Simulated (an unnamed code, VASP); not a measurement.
# WSe2 (2H-WSe2 monolayer) in two plane-wave programs, part 2 of 3

One calculation is typed for both programs; each brings its own data sets and cutoff. How far apart do they land?

VASP 6.6.1 and the unnamed code.

So far: Starting point; VASP: band structure, PBE with D3(BJ).

## 3. The unnamed code: band structure, PBE with D3(BJ)

Level of this step: the unnamed code beside VASP: Kohn-Sham DFT, plane waves, PBE with D3(BJ) (unnamed code).

The unnamed code runs on its default PAW (the set named soft_2) files.

The same cell, functional, mesh and smearing now go to the unnamed code, which takes its cutoff from its data sets.

input.yaml

```yaml
crystal:
  lattice:
    - [3.2786754165, 0.0, 0.0]
    - [-1.6393377083, 2.8394162015, 0.0]
    - [0.0, 0.0, 22.0]
  atoms:
    - { symbol: W, position: [0.3333333333, 0.6666666667, 0.5] }
    - { symbol: Se, position: [0.6666666667, 0.3333333333, 0.4233974758] }
    - { symbol: Se, position: [0.6666666667, 0.3333333333, 0.5766025242] }
hamiltonian:
  xc: pbe
  pseudopotentials: { kind: paw }
  dispersion: d3bj
kpoints:
  mp_grid: { grid: [12, 12, 1] }
  band_path:
    path:
      - [0.0, 0.0, 0.0]
      - [0.03846, 0.0, 0.0]
      - [0.07692, 0.0, 0.0]
      - [0.15385, 0.0, 0.0]
      - [0.19231, 0.0, 0.0]
      - [0.26923, 0.0, 0.0]
      - [0.30769, 0.0, 0.0]
      - [0.34615, 0.0, 0.0]
      - [0.42308, 0.0, 0.0]
      - [0.46154, 0.0, 0.0]
      - [0.5, 0.0, 0.0]
      - [0.48718, 0.02564, 0.0]
      - [0.47436, 0.05128, 0.0]
      - [0.44872, 0.10256, 0.0]
      - [0.4359, 0.12821, 0.0]
      - [0.41026, 0.17949, 0.0]
      - [0.39744, 0.20513, 0.0]
      - [0.37179, 0.25641, 0.0]
      - [0.35897, 0.28205, 0.0]
      - [0.34615, 0.30769, 0.0]
      - [0.33333, 0.33333, 0.0]
      - [0.30769, 0.30769, 0.0]
      - [0.25641, 0.25641, 0.0]
      - [0.23077, 0.23077, 0.0]
      - [0.20513, 0.20513, 0.0]
      - [0.17949, 0.17949, 0.0]
      - [0.15385, 0.15385, 0.0]
      - [0.12821, 0.12821, 0.0]
      - [0.07692, 0.07692, 0.0]
      - [0.05128, 0.05128, 0.0]
      - [0.0, 0.0, 0.0]
    npoints: 1
scf:
  occupations: { method: gaussian, width: 0.03 }
  n_extra_bands: 7
efield:
  axis: 3
  dipole_correction: true
  ramp_width: 0.04
output:
  forces: true
  eigenvalues: true
```

Command:

```bash
$ dft run input.yaml --threads 2 --pin off --max-ram 4608MiB --backend cpu --events-out ev --progress --plain --runs-dir out
```

Numbers of over 12 decimals in the logs are rounded to 6 here.

Log:

```text
scf.n_extra_bands = 7 over 23 filled bands (N_el = 46.0): the run solves 30 bands
Engine: dft, aarch64-unknown-linux-gnu
Pseudopotentials: kind: paw
Pseudopotential: W, paw, valence charge 14, recommended cutoff 420 eV (normal), W.paw
Pseudopotential: Se, paw, valence charge 16, recommended cutoff 420 eV (normal), Se.paw
Functional definition: PBE
  parameter kappa = 0.804
  parameter beta = 0.066725
  exchange = pbe_x(kappa = kappa, mu = beta*pi^2/3)
  correlation = pbe_c(beta = beta)
Crystal: 3 atoms, lattice volume = 204.810 Å³
Basis set: ecut = 420 eV, 4069 PW (Γ), exchange–correlation on 48×48×300 points (8 copies of the dense FFT grid, shifted against one another)
Bands: 30, of which v1, the nominal top of the filled ones, is band 23 counted from 1 (22 counted from 0)
Symmetry: 6 space group operations
k-points: 19 of 144 (time reversal used)
Non-local potential: W, projectors of the file, l = 0: 3, l = 1: 2, l = 2: 2, l = 3: 1
Non-local potential: Se, projectors of the file, l = 0: 2, l = 1: 2, l = 2: 3, l = 3: 1
PAW form: soft (Blöchl's): semilocal exchange-correlation on the pseudo side does not see the compensation charge
PAW one-centre angular grid: W, 590 points (default); XC on 64 Gauss nodes
PAW one-centre angular grid: Se, 590 points (default); XC on 64 Gauss nodes
Initial density: superposition of atomic densities (neutral atoms: chi_scale 0, normalization atom), corrected by the library's trained network
Initial wavefunctions: pseudopotential atomic-orbital guess
Functional: x = pbe(κ = 0.804, μ = 0.219515), c = pbe(β = 0.066725)
SCF iter   1: F=—  HF=-21325.654800 eV  |F-HF|=—  |Δ(HF+E_count)|=         —  Δρ=2.58e-3  dr2=4.89e-3  ethr=1.77e-3  p=0.000 e·Å  D=7.78e-14 V/Å  ΔV_dip=-0.00 eV  dr2_dipole=5.27e-9  V_vac-E_F(+/−)=4.26/4.26 eV  ⟨swp⟩=9.7  Hψ=2907  notcnv=0  defer=1
efield: sawtooth ramp at fractional position 0.9800 (placed from the atoms, in the widest stretch of the axis that holds none; the zero of the levels goes with the place), width 0.0400; the density the first Hamiltonian is built on has a dipole p = 0.000 e·Å; the dipole correction subtracts the counter field D = 7.78e-14 V/Å, which shifts the + side's vacuum level by -0.00 eV against the − side's; the planar-averaged density in the ramp window peaks in size at 1.5e-5 e/Å³
preconditioner: auto → none  [insulator: Δε(μ)=1.661 eV  Ē_g=9.747 eV  σ=0.030 eV  W_gap=1.00  n_scr=14 (ndim 8)  ℏωp=11.0 eV  f_vac=0.688  D(μ)=0.00/eV (n_scr^D=0)  ε∞_Penn≈2.3]
SCF iter   2: F=—  HF=-21325.659535 eV  |F-HF|=—  |Δ(HF+E_count)|=   4.73e-3  Δρ=1.48e-3  dr2=5.35e-3  ethr=1.06e-5  p=-0.000 e·Å  D=-4.82e-5 V/Å  ΔV_dip=0.00 eV  dr2_dipole=2.18e-7  V_vac-E_F(+/−)=4.19/4.19 eV  ⟨swp⟩=2.6  Hψ=1055  notcnv=0  defer=49
SCF iter   3: F=—  HF=-21325.661655 eV  |F-HF|=—  |Δ(HF+E_count)|=   2.12e-3  Δρ=1.32e-3  dr2=9.87e-3  ethr=1.06e-5  p=0.000 e·Å  D=1.81e-4 V/Å  ΔV_dip=-0.00 eV  dr2_dipole=2.39e-6  V_vac-E_F(+/−)=4.29/4.30 eV  ⟨swp⟩=2.0  Hψ=740  notcnv=0  defer=49
SCF iter   4: F=—  HF=-21325.660576 eV  |F-HF|=—  |Δ(HF+E_count)|=   1.08e-3  Δρ=7.41e-4  dr2=5.24e-4  ethr=1.06e-5  p=-0.000 e·Å  D=-1.23e-4 V/Å  ΔV_dip=0.00 eV  dr2_dipole=1.02e-6  V_vac-E_F(+/−)=4.24/4.24 eV  ⟨swp⟩=2.0  Hψ=711  notcnv=0  defer=49
SCF iter   5: F=—  HF=-21325.661298 eV  |F-HF|=—  |Δ(HF+E_count)|=   7.22e-4  Δρ=1.74e-4  dr2=7.25e-4  ethr=1.14e-6  p=0.002 e·Å  D=1.65e-3 V/Å  ΔV_dip=-0.04 eV  dr2_dipole=1.96e-4  V_vac-E_F(+/−)=4.21/4.24 eV  ⟨swp⟩=2.1  Hψ=736  notcnv=0  defer=49
SCF iter   6: F=—  HF=-21325.661224 eV  |F-HF|=—  |Δ(HF+E_count)|=   7.42e-5  Δρ=4.50e-5  dr2=9.97e-6  ethr=1.14e-6  p=-0.000 e·Å  D=-1.51e-4 V/Å  ΔV_dip=0.00 eV  dr2_dipole=1.25e-6  V_vac-E_F(+/−)=4.23/4.22 eV  ⟨swp⟩=2.0  Hψ=575  notcnv=0  defer=49
SCF iter   7: F=—  HF=-21325.661191 eV  |F-HF|=—  |Δ(HF+E_count)|=   3.26e-5  Δρ=2.05e-5  dr2=6.61e-7  ethr=2.17e-8  p=-0.000 e·Å  D=-1.76e-5 V/Å  ΔV_dip=0.00 eV  dr2_dipole=3.85e-8  V_vac-E_F(+/−)=4.23/4.23 eV  ⟨swp⟩=2.0  Hψ=665  notcnv=0  defer=49
SCF iter   8: F=—  HF=-21325.661191 eV  |F-HF|=—  |Δ(HF+E_count)|=   3.02e-7  Δρ=4.31e-6  dr2=1.86e-7  ethr=1.44e-9  p=0.000 e·Å  D=9.24e-6 V/Å  ΔV_dip=-0.00 eV  dr2_dipole=3.17e-8  V_vac-E_F(+/−)=4.23/4.23 eV  ⟨swp⟩=2.6  Hψ=1051  notcnv=0  defer=49
SCF iter   9: F=-21325.661191 eV  HF=-21325.661191 eV  |F-HF|=2.24e-8  |Δ(HF+E_count)|=   3.23e-8  Δρ=1.79e-6  dr2=1.73e-8  ethr=2.17e-10  p=0.000 e·Å  D=3.13e-6 V/Å  ΔV_dip=-0.00 eV  dr2_dipole=2.93e-9  V_vac-E_F(+/−)=4.23/4.23 eV  ⟨swp⟩=12.3  Hψ=2497  notcnv=0
SCF 1 converged in 9 iterations: F = -21325.661191 eV  dr2 = 1.73e-8
  greatest PAW one-centre occupation: 1.000 electrons in one spin orbital (limit 2), on the Se atom at site 2 (counted from 0), in its partial waves of l = 2
NSCF: frozen V_eff on 31 k-points
efield: sawtooth ramp at fractional position 0.9800 (kept from the solve that this one continues, or follows in the run), width 0.0400; the density the first Hamiltonian is built on has a dipole p = 0.000 e·Å; the dipole correction subtracts the counter field D = 3.13e-6 V/Å, which shifts the + side's vacuum level by -0.00 eV against the − side's; the planar-averaged density in the ramp window peaks in size at 1.2e-5 e/Å³
SCF converged after 9 iterations
Free energy (F): -21325.661191 eV
Harris-Foulkes:  -21325.661191 eV  (|F-HF|=2.24e-8)
Internal energy: -21325.661191 eV  (E = F + TS)
E sigma→0 (E₀):  -21325.661191 eV
Fermi energy:    1.029442 eV
Dipole field:    D = -0.000069 V/Å  (p = -0.000078 e·Å, saw-weighted, corrected)
Work function:   Φ+ = 4.2286 eV   Φ− = 4.2271 eV
Levels:          The Fermi level and band energies are counted from a zero that moves with the ramp; work functions are not
--- Per-component energies (eV) ---
  E_band       = -1413.487626
  E_kinetic    = 689.279844
  E_local      = -49426.854539  (includes V_loc(G=0)·N_el)
  E_nonlocal   = -1189.951184
  E_hartree    = 24319.211153
  E_xc         = -476.311872
  E_vxc        = -436.452938  (∫ρ·V_xc dr)
  E_paw        = -12385.546188  (= ΣΔE_a)
  E_vpaw       = 312.067681  (= ΣTr[D̂ρ^β])
  E_aug_tail   = -0.001259  (compensation charges beyond the density's cutoff)
  E_efield     = 0.000000  (sawtooth field / dipole correction)
  E_vefield    = 0.000000  (∫n·V_field dr)
  E_ewald      = 17145.529789
  E_disp       = -1.016936  (pairwise vdW)
  E_smearing   = -0.000000  (= −TS)
  E_closure    = 0.000000  (closes the sum)
  Σ components = -21325.661191   (vs F -21325.661191, Δ=0.00e0)
--- Forces (eV/Å), atoms counted from 1 ---
  atom   1  W     -0.00000000    -0.00000000     0.00003061
  atom   2  Se     0.00000000     0.00000000    -0.03504996
  atom   3  Se     0.00000000    -0.00000000     0.03503447
  max |Σ_I F_I| component: 1.51e-5 eV/Å
--- Band table (eV; the first three rows and the last of 19) ---
  k-point 0: bands = [... 19 lower, -2.0772, -0.9499, -0.9499, -0.2395, 3.2176, 3.2176, 3.3682, 3.3682, ... 3 higher]
  k-point 1: bands = [... 19 lower, -1.9835, -1.1305, -0.9423, -0.2616, 2.8992, 2.9717, 3.2307, 3.3988, ... 3 higher]
  k-point 2: bands = [... 19 lower, -1.6979, -1.5521, -1.1327, -0.4145, 2.2862, 2.7734, 2.9227, 3.8011, ... 3 higher]
  k-point 18: bands = [... 19 lower, -3.5428, -3.1415, -2.2108, 0.2052, 1.9017, 2.9750, 3.7486, 5.2392, ... 3 higher]
```

Elapsed: 16 s, on 2 threads of Arm Neoverse N1, shared host; peak memory 0.43 GiB; 31 s of CPU time.

Reading the cycles: dr2 is the Hartree energy of the density residual (eV), the measure of convergence; HF is the Harris–Foulkes estimate of the energy, which meets the free energy F at convergence.

## 4. Side by side

Known differences besides the potentials themselves: the data sets hold 46 valence electrons in the unnamed code (default PAW (the set named soft_2) files) and 18 in VASP; the cutoff is 420 eV in the unnamed code and 350 eV in VASP (PREC = Normal). Total energies have different zeros and are not compared.

Both answers:

```tsv
quantity	unnamed code	VASP	difference
gap over the path points (eV)	1.645	1.640	+0.006
```

Levels at points of the path, from each program's valence-band top (eV; 4 filled, then empty):

```tsv
k (reciprocal lattice)	unnamed code	VASP
0.000 0.000 0.000	-2.28 -1.16 -1.16 -0.45 3.01 3.01 3.16	-2.27 -1.15 -1.15 -0.45 3.02 3.02 3.17
0.038 0.000 0.000	-2.27 -1.20 -1.15 -0.45 2.95 3.03 3.05	-2.27 -1.19 -1.15 -0.45 2.95 3.04 3.06
0.077 0.000 0.000	-2.20 -1.31 -1.15 -0.46 2.75 2.79 3.04	-2.20 -1.31 -1.14 -0.47 2.75 2.80 3.05
0.154 0.000 0.000	-1.96 -1.69 -1.29 -0.58 2.15 2.57 2.77	-1.96 -1.68 -1.28 -0.59 2.16 2.56 2.77
0.192 0.000 0.000	-1.90 -1.79 -1.45 -0.71 1.97 2.60 2.62	-1.90 -1.79 -1.44 -0.72 1.97 2.59 2.62
0.269 0.000 0.000	-2.33 -1.80 -1.42 -1.08 1.93 2.40 2.90	-2.32 -1.79 -1.42 -1.08 1.92 2.39 2.89
0.308 0.000 0.000	-2.51 -1.95 -1.25 -1.22 2.03 2.35 3.11	-2.50 -1.93 -1.24 -1.22 2.02 2.34 3.10
0.346 0.000 0.000	-2.67 -2.06 -1.28 -1.10 2.19 2.35 3.32	-2.66 -2.04 -1.28 -1.09 2.17 2.33 3.31
0.423 0.000 0.000	-2.89 -2.19 -1.16 -0.91 2.44 2.57 3.63	-2.88 -2.17 -1.16 -0.90 2.41 2.55 3.63
0.462 0.000 0.000	-2.94 -2.22 -1.06 -0.87 2.48 2.74 3.70	-2.94 -2.20 -1.06 -0.85 2.45 2.72 3.71
```

At this near-relaxed geometry the largest component of a force difference is 44 meV/Å. Among the levels compared at these points, filled levels agree within 16 meV and empty ones within 36 meV.

## 5. Further runs

Further runs change the set-up of one program: the unnamed code's method, potentials or start, or VASP's data sets, cutoff or form of LDA. The table gives the unnamed code less VASP for each quantity, since a change that brings one quantity closer may part another.

```tsv
run	r.m.s. force difference (meV/Å)	gap over the path points (eV)
as above	21	0.0058
The unnamed code's larger PAW set (cutoff 880 eV)	25	0.0051
norm-conserving potentials (cutoff 1170 eV)	25	0.0029
```

Wall times of the further runs, in the table's order: the unnamed code 81 s and the unnamed code 88 s, on 2 threads of Arm Neoverse N1, shared host.

## 6. The unnamed code: band structure, PBE with D3(BJ), spin-orbit coupling

The same path points are solved in both programs, so levels can be compared one by one.

input.yaml: that of step 3 with these lines changed.

```diff
@@ -11,4 +11,7 @@
   xc: pbe
-  pseudopotentials: { kind: paw }
+  pseudopotentials: { kind: paw_fr }
   dispersion: d3bj
+magnetization:
+  noncollinear: true
+  spin_orbit: true
 kpoints:
@@ -51,3 +54,3 @@
   occupations: { method: gaussian, width: 0.03 }
-  n_extra_bands: 7
+  n_extra_bands: 14
 efield:
```

Log:

```text
[...]
non-collinear run that drives no moment, with spin-orbit: no starting moment large enough to seed its density (crystal.atoms[].spin), no starting occupations that ask for one, no magnetisation constraint and no magnetic field, so the semilocal B_xc is pinned to zero
Crystal: 3 atoms, lattice volume = 204.810 Å³
[...]
k-point 1: bands = [... 42 lower, -0.8634, -0.8634, -0.1795, -0.1795, 2.8627, 2.8627, 2.9770, 2.9770, ... 10 higher]
  k-point 2: bands = [... 42 lower, -1.1094, -1.1094, -0.3589, -0.3589, 2.2804, 2.2805, 2.7885, 2.7885, ... 10 higher]
  k-point 18: bands = [... 42 lower, -2.2596, -2.1815, -0.0050, 0.4488, 1.8539, 1.9007, 3.0011, 3.0036, ... 10 higher]
[key lines of the parts left out:]
SCF converged after 11 iterations
Magnetization: |M| = 0.0000 μB,  M = (+0.0000, +0.0000, +0.0000) μB
Free energy (F): -21350.589480 eV
Fermi energy:    1.104344 eV
Dipole field:    D = -0.000045 V/Å  (p = -0.000051 e·Å, saw-weighted, corrected)
Work function:   Φ+ = 4.1531 eV   Φ− = 4.1521 eV
```

Elapsed: 2 min, on 2 threads; peak memory 1 GiB; 4 min of CPU time.

## 7. VASP: band structure, PBE with D3(BJ), spin-orbit coupling

The same cell, functional, mesh and smearing now go to VASP, with its own data sets and cutoff.

INCAR

```
SYSTEM = WSe2
PREC = Normal
ENCUT = 350
EDIFF = 1E-06
NELM = 120
ISMEAR = 0
SIGMA = 0.03
LREAL = .FALSE.
ALGO = Fast
GGA = PE
IVDW = 12
LNONCOLLINEAR = .TRUE.
MAGMOM = 0 0 0 0 0 0 0 0 0
NBANDS = 30
GGA_COMPAT = .FALSE.
LASPH = .TRUE.
LSORBIT = .TRUE.
LMAXMIX = 4
LWAVE = .FALSE.
LCHARG = .FALSE.
KPAR = 4
IDIPOL = 3
LDIPOL = .TRUE.
DIPOL = 0.5 0.5 0.5
LVHAR = .TRUE.
LVACPOTAV = .TRUE.
```

POSCAR

```
WSe2
1.0
    3.2786754165      0.0000000000      0.0000000000
   -1.6393377083      2.8394162015      0.0000000000
    0.0000000000      0.0000000000     22.0000000000
W Se
1 2
Direct
    0.3333333333      0.6666666667      0.5000000000
    0.6666666667      0.3333333333      0.4233974758
    0.6666666667      0.3333333333      0.5766025242
```

KPOINTS

```
Automatic mesh
0
Gamma
12 12 1
0 0 0
```

KPOINTS_OPT

```
Line mode
14
Line-mode
Reciprocal
  0.00000000   0.00000000   0.00000000 GAMMA
  0.50000000   0.00000000   0.00000000 M

  0.50000000   0.00000000   0.00000000 M
  0.33333333   0.33333333   0.00000000 K

  0.33333333   0.33333333   0.00000000 K
  0.00000000   0.00000000   0.00000000 GAMMA
```

PAW data sets: W and Se (PBE family, release 64).

Command:

```bash
$ mpirun -np 4 vasp_ncl
```

Log:

```text
[banner, memory and clock lines left out]
running    4 mpi-ranks, on    1 nodes
[...]
LDA part: xc-table for (Slater+PW92), standard interpolation
 POSCAR, INCAR and KPOINTS ok, starting setup
[...]
entering main loop
       N       E                     dE             d eps       ncg     rms          rms(c)
DAV:   1     0.110569093983E+03    0.11057E+03   -0.49115E+03  1892   0.652E+02
DAV:   2    -0.830488080325E+01   -0.11887E+03   -0.11234E+03  2820   0.159E+02
DAV:   3    -0.225548823238E+02   -0.14250E+02   -0.14126E+02  2544   0.624E+01
DAV:   4    -0.228732282712E+02   -0.31835E+00   -0.31678E+00  2422   0.113E+01
[...]
RMM:  22    -0.218652213586E+02   -0.72145E-05   -0.40437E-07  1787   0.265E-03    0.360E-03
RMM:  23    -0.218652227833E+02   -0.14247E-05   -0.29832E-07  1525   0.320E-03    0.346E-04
RMM:  24    -0.218652235058E+02   -0.72255E-06   -0.66353E-08  1288   0.158E-03
 [... a notice as in an earlier step ...]

   1 F= -.22882052E+02 E0= -.22882052E+02  d E =-.180742E-11  mag=     0.0000    -0.0000     0.0000
 Start KPOINTS_OPT (optional k-point list driver)
k-point batch [1-31\42]
       N       E                     dE             ncg
DAV:   1    -0.494730261415E+01   -0.12835E+05     1876
DAV:   2    -0.367202870337E+04   -0.36671E+04     2790
DAV:   3    -0.411529162365E+04   -0.44326E+03     2466
DAV:   4    -0.412552046589E+04   -0.10229E+02     2428
DAV:   5    -0.412572329531E+04   -0.20283E+00     2394
DAV:   6    -0.412572866467E+04   -0.53694E-02     2382
DAV:   7    -0.412572883034E+04   -0.16567E-03     2474
DAV:   8    -0.412572883601E+04   -0.56756E-05     2126
DAV:   9    -0.412572883625E+04   -0.23920E-06     1718
k-point batch [32-42\42]
       N       E                     dE             ncg
DAV:   1     0.110555281169E+05   -0.23153E+04      684
DAV:   2     0.991049073000E+04   -0.11450E+04      978
DAV:   3     0.974366478808E+04   -0.16683E+03      880
DAV:   4     0.973889385417E+04   -0.47709E+01      922
DAV:   5     0.973878812441E+04   -0.10573E+00      848
DAV:   6     0.973878490277E+04   -0.32216E-02      868
DAV:   7     0.973878477355E+04   -0.12922E-03      864
DAV:   8     0.973878476880E+04   -0.47456E-05      836
DAV:   9     0.973878476865E+04   -0.15264E-06      624
```

Hardware: 4 MPI ranks of AMD EPYC 7R43 (Zen 3), shared host.

OUTCAR, selected parts (step 7):

```text
 Edisp (eV)   -1.01683

  Total      -0.00089    -0.00089    -0.07541     0.00000     0.00000    -0.00000
  in kB      -0.00699    -0.00699    -0.58990     0.00000     0.00000    -0.00000
  external pressure =       -0.20 kB  Pullay stress =        0.00 kB

 POSITION                                       TOTAL-FORCE (eV/Angst)
 -----------------------------------------------------------------------------------
     -0.00000      1.89294     11.00000         0.000000     -0.000000      0.000000
      1.63934      0.94647      9.31474         0.000000      0.000000      0.000765
      1.63934      0.94647     12.68526         0.000000      0.000000     -0.000765
 -----------------------------------------------------------------------------------
    total drift:                                0.000001     -0.000001     -0.000000

  FREE ENERGIE OF THE ION-ELECTRON SYSTEM (eV)
  ---------------------------------------------------
  free  energy   TOTEN  =       -22.8820524086 eV

  energy  without entropy=      -22.8820524086  energy(sigma->0) =      -22.88205241

[... 1 part as in an earlier step ...]

[... 2 further parts left out ...]
[key lines of the parts left out:]
E-fermi :  -1.7037
```

## 8. Comparison

What differs besides the data sets and the points named for the pairs above, as far as they apply: spin-orbit coupling enters by fully relativistic files in the unnamed code and inside the spheres in VASP; the data sets hold 46 valence electrons in the unnamed code (fully relativistic PAW (standard-fr) files) and 18 in VASP. Total energies have different zeros and are not compared.

The two programs side by side:

```tsv
quantity	unnamed code	VASP	difference
gap over the path points (eV)	1.290	1.283	+0.006
```

Levels at points of the path, from each program's valence-band top (eV; 8 filled, then empty):

```tsv
k (reciprocal lattice)	unnamed code	VASP
0.000 0.000 0.000	-2.32 -2.32 -1.63 -1.63 -1.21 -1.21 -0.59 -0.59 2.60 2.60 2.85 2.85 2.90 2.90	-2.32 -2.32 -1.62 -1.62 -1.21 -1.21 -0.60 -0.60 2.61 2.61 2.86 2.86 2.90 2.90
0.038 0.000 0.000	-2.36 -2.36 -1.64 -1.64 -1.24 -1.24 -0.60 -0.60 2.58 2.58 2.77 2.77 2.85 2.85	-2.36 -2.36 -1.63 -1.63 -1.24 -1.24 -0.60 -0.60 2.59 2.59 2.78 2.78 2.86 2.86
0.077 0.000 0.000	-2.39 -2.39 -1.68 -1.68 -1.30 -1.30 -0.62 -0.62 2.46 2.46 2.56 2.56 2.79 2.79	-2.39 -2.39 -1.67 -1.67 -1.29 -1.29 -0.63 -0.63 2.46 2.46 2.56 2.56 2.80 2.80
0.154 0.000 0.000	-2.23 -2.23 -1.96 -1.96 -1.51 -1.51 -0.77 -0.77 1.90 1.90 2.35 2.35 2.55 2.55	-2.23 -2.23 -1.95 -1.95 -1.50 -1.50 -0.77 -0.77 1.91 1.91 2.34 2.34 2.56 2.56
0.192 0.000 0.000	-2.20 -2.20 -2.06 -2.06 -1.65 -1.65 -0.91 -0.91 1.72 1.72 2.33 2.33 2.45 2.45	-2.20 -2.20 -2.05 -2.05 -1.64 -1.64 -0.91 -0.91 1.72 1.72 2.33 2.33 2.45 2.45
0.269 0.000 0.000	-2.59 -2.59 -2.12 -2.12 -1.66 -1.66 -1.24 -1.24 1.66 1.66 2.18 2.18 2.71 2.71	-2.59 -2.59 -2.09 -2.09 -1.65 -1.65 -1.25 -1.25 1.65 1.65 2.17 2.17 2.70 2.70
0.308 0.000 0.000	-2.78 -2.78 -2.24 -2.24 -1.59 -1.59 -1.31 -1.31 1.75 1.75 2.15 2.15 2.92 2.92	-2.77 -2.77 -2.21 -2.21 -1.58 -1.58 -1.31 -1.31 1.73 1.73 2.13 2.13 2.91 2.91
0.346 0.000 0.000	-2.93 -2.93 -2.34 -2.34 -1.59 -1.59 -1.24 -1.24 1.86 1.86 2.18 2.18 3.13 3.13	-2.92 -2.92 -2.31 -2.31 -1.58 -1.58 -1.24 -1.24 1.85 1.85 2.16 2.16 3.12 3.12
0.423 0.000 0.000	-3.15 -3.15 -2.46 -2.46 -1.47 -1.47 -1.07 -1.07 2.08 2.08 2.43 2.43 3.44 3.44	-3.14 -3.14 -2.44 -2.44 -1.45 -1.45 -1.06 -1.06 2.05 2.05 2.40 2.40 3.44 3.44
0.462 0.000 0.000	-3.20 -3.20 -2.49 -2.49 -1.38 -1.38 -1.02 -1.02 2.14 2.14 2.57 2.57 3.51 3.51	-3.19 -3.19 -2.47 -2.47 -1.36 -1.36 -1.01 -1.01 2.11 2.11 2.54 2.54 3.52 3.52
```

At this near-relaxed geometry the largest component of a force difference is 43 meV/Å. Among the levels compared at these points, filled levels agree within 41 meV and empty ones within 41 meV.

[end of part 2 of 3]

[Lines on the potential files, build, host, timing and source positions are cut from VASP's logs without a mark.]

[Logs are printed without paths, hosts, clocks, repeated set-up lines and the standing remarks that a program may print on its own settings, such as how far it seeks lower states.]

[Hosts, paths, dates, database ids (printed as entryN), source tags and the programs' standing remarks are cut or masked in the printed files.]
